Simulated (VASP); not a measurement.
Computed with PBE GGA, VASP's PBE PAW potentials (set 64) (plane waves; VASP).

A VASP calculation is set up with these files.

### KPOINTS
```
Automatic mesh
0
Gamma
12 12 1
0 0 0
```

**POSCAR**
```
Tc(001) slab
28.2431340
  0.0972762785   0.0000000000   0.0000000000
 -0.0486381392   0.0842437423   0.0000000000
  0.0000000000   0.0000000000   1.0000000057
Tc
6
Direct
  0.6666670000   0.3333330000   0.3800179221
  0.3333330000   0.6666670000   0.3077472537
  0.6666670000   0.3333330000   0.5372600008
  0.3333330000   0.6666670000   0.4627399992
  0.6666670000   0.3333330000   0.6922527463
  0.3333330000   0.6666670000   0.6199820779
```

### INCAR
```
SYSTEM = Tc(001) slab
PREC = Normal
ENCUT = 400
EDIFF = 1E-6
NELM = 100
ALGO = Normal
LREAL = .FALSE.
LASPH = .TRUE.
ISMEAR = 1
SIGMA = 0.1
GGA = PE
LMAXMIX = 4
LWAVE = .FALSE.
LCHARG = .FALSE.
NELMIN = 4
LDIPOL = .TRUE.
IDIPOL = 3
DIPOL = 0.5 0.5 0.5
LVHAR = .TRUE.
LORBIT = 11
```

POTCAR, in this order: Tc_pv (PBE.64 set). Program: vasp_std. Read from the step before: WAVECAR.

Output

**OUTCAR**
```
 ion  position               nearest neighbor table
   1  0.667  0.333  0.380-   2 2.59   2 2.59   2 2.59   4 2.82   4 2.82   4 2.82
   2  0.333  0.667  0.308-   1 2.59   1 2.59   1 2.59
   3  0.667  0.333  0.537-   4 2.64   4 2.64   4 2.64   6 2.82   6 2.82   6 2.82
   4  0.333  0.667  0.463-   3 2.64   3 2.64   3 2.64   1 2.82   1 2.82   1 2.82
   5  0.667  0.333  0.692-   6 2.59   6 2.59   6 2.59
   6  0.333  0.667  0.620-   5 2.59   5 2.59   5 2.59   3 2.82   3 2.82   3 2.82
  LATTYP: Found a hexagonal cell.
 ALAT       =     2.7473869675
 C/A-ratio  =    10.2799985932
 Subroutine PRICEL returns:
 Original cell was already a primitive cell.
 Subroutine GETGRP returns: Found 12 space group operations
The static configuration has the point symmetry D_3d.
The dynamic configuration has the point symmetry D_3d.
 Subroutine INISYM returns: Found 12 space group operations
 Subroutine IBZKPT returns following result:
 Found     19 irreducible k-points:

 Following reciprocal coordinates:
            Coordinates               Weight
  0.000000  0.000000  0.000000      1.000000
  0.083333  0.000000  0.000000      6.000000
  0.166667  0.000000  0.000000      6.000000
  0.250000  0.000000  0.000000      6.000000
  0.333333  0.000000  0.000000      6.000000
  0.416667  0.000000  0.000000      6.000000
  0.500000  0.000000  0.000000      3.000000
  0.083333  0.083333  0.000000      6.000000
  0.166667  0.083333  0.000000     12.000000
  0.250000  0.083333  0.000000     12.000000
  0.333333  0.083333  0.000000     12.000000
  0.416667  0.083333  0.000000     12.000000
  0.166667  0.166667  0.000000      6.000000
  0.250000  0.166667  0.000000     12.000000
  0.333333  0.166667  0.000000     12.000000
  0.416667  0.166667  0.000000      6.000000
  0.250000  0.250000  0.000000      6.000000
  0.333333  0.250000  0.000000     12.000000
  0.333333  0.333333  0.000000      2.000000
...
```

### OSZICAR
```
       N       E                     dE             d eps       ncg     rms          rms(c)
DAV:   1    -0.602891045859E+02   -0.60289E+02   -0.20632E-03  2698   0.296E-01    0.116E-01
DAV:   2    -0.603029097808E+02   -0.13805E-01   -0.90901E-02  2754   0.207E+00    0.714E-01
DAV:   3    -0.602885948683E+02    0.14315E-01   -0.64853E-02  2798   0.159E+00    0.245E-02
DAV:   4    -0.602886795583E+02   -0.84690E-04   -0.61406E-04  2152   0.110E-01    0.117E-02
DAV:   5    -0.602886819849E+02   -0.24266E-05   -0.35105E-05  2222   0.393E-02    0.419E-03
DAV:   6    -0.602886822799E+02   -0.29494E-06   -0.26026E-06  1540   0.870E-03
   1 F= -.60288682E+02 E0= -.60287746E+02  d E =-.280998E-02
```

OUTCAR:
```
------------------------ aborting loop because EDIFF is reached ----------------------------------------
  FORCE on cell =-STRESS in cart. coord.  units (eV):
  Direction    XX          YY          ZZ          XY          YZ          ZX
  --------------------------------------------------------------------------------------
  Total       -2.3865286     -2.3865294     -0.8128132     -0.0000000      0.0000000      0.0000000
  in kB      -20.7106612    -20.7106681     -7.0537174     -0.0000000      0.0000000      0.0000000
  external PRESSURE =     -16.1583489 kB  Pullay stress =       0.0000000 kB
  volume of cell :      184.62
      direct lattice vectors                 reciprocal lattice vectors
     2.747386968  0.000000000  0.000000000     0.363982217  0.210145196  0.000000000
    -1.373693484  2.379307303  0.000000000     0.000000000  0.420290392  0.000000000
     0.000000000  0.000000000 28.243134161     0.000000000  0.000000000  0.035406835
 POSITION                                       TOTAL-FORCE (eV/Angst)
 -----------------------------------------------------------------------------------
      1.37369      0.79310     10.73290        -0.000000     -0.000000      0.012831
     -0.00000      1.58621      8.69175         0.000000     -0.000000      0.001866
      1.37369      0.79310     15.17391         0.000000      0.000000      0.000419
     -0.00000      1.58621     13.06923        -0.000000     -0.000000     -0.000419
      1.37369      0.79310     19.55139        -0.000000      0.000000     -0.001866
     -0.00000      1.58621     17.51024         0.000000      0.000000     -0.012831
 -----------------------------------------------------------------------------------
    total drift:                                0.000000      0.000000      0.000000
  FREE ENERGIE OF THE ION-ELECTRON SYSTEM (eV)
  ---------------------------------------------------
  free  energy   TOTEN  =       -60.2886822799 eV

  energy  without entropy=      -60.2858723036  energy(sigma->0) =      -60.28774562

 total charge

# of ion       s       p       d       tot
------------------------------------------
    1        0.479   6.503   5.129  12.111
    2        0.472   6.370   5.150  11.993
    3        0.474   6.486   5.111  12.071
    4        0.474   6.486   5.111  12.071
    5        0.472   6.370   5.150  11.993
    6        0.479   6.503   5.129  12.111
--------------------------------------------------
tot          2.850  38.718  30.781  72.349
```
(Selected blocks of OUTCAR.)

OUTCAR:
```
 val. band max:        3.5059135908   @ k =   0.3333   0.0000   0.0000

 cond. band min:       3.5149938452   @ k =   0.0833   0.0833   0.0000


 Fermi energy:         3.5134281878

 k-point     1 :       0.0000    0.0000    0.0000
  band No.  band energies     occupation
      1     -35.9675      2.00000
      2     -35.8493      2.00000
      3     -35.6290      2.00000
      4     -35.0403      2.00000
      5     -34.9107      2.00000
      6     -34.9107      2.00000
      7     -34.8944      2.00000
      8     -34.8944      2.00000
      9     -34.8590      2.00000
     10     -34.8590      2.00000
     11     -34.8335      2.00000
     12     -34.7443      2.00000
     13     -34.7443      2.00000
     14     -34.7219      2.00000
     15     -34.6587      2.00000
     16     -34.6587      2.00000
     17     -34.6580      2.00000
     18     -34.6580      2.00000
     19      -3.5718      2.00000
     20      -2.9296      2.00000
     21      -2.1169      2.00000
     22      -1.8983      2.00000
     23      -1.7786      2.00000
     24      -1.6998      2.00000
     25       1.3633      2.00000
     26       1.6878      2.00000
     27       1.6878      2.00000
     28       1.6983      2.00000
     29       1.7299      2.00000
     30       1.7299      2.00000
     31       1.7964      2.00000
     32       1.7964      2.00000
     33       1.9841      2.00000
     34       1.9841      2.00000
     35       2.1036      2.00000
     36       2.1704      2.00000
     37       2.2020      2.00000
     38       2.2020      2.00000
     39       2.3742      2.00000
     40       2.3742      2.00000
     41       3.1273      2.00000
     42       3.7243     -0.01110
     43       3.7243     -0.01109
     44       4.2481     -0.00000
     45       4.2481     -0.00000
     46       4.4040     -0.00000

 k-point     2 :       0.0833    0.0000    0.0000
  band No.  band energies     occupation
      1     -35.9431      2.00000
      2     -35.8326      2.00000
...
```

The cell is a thin slab with vacuum, built from Tc (hcp): (001) face.
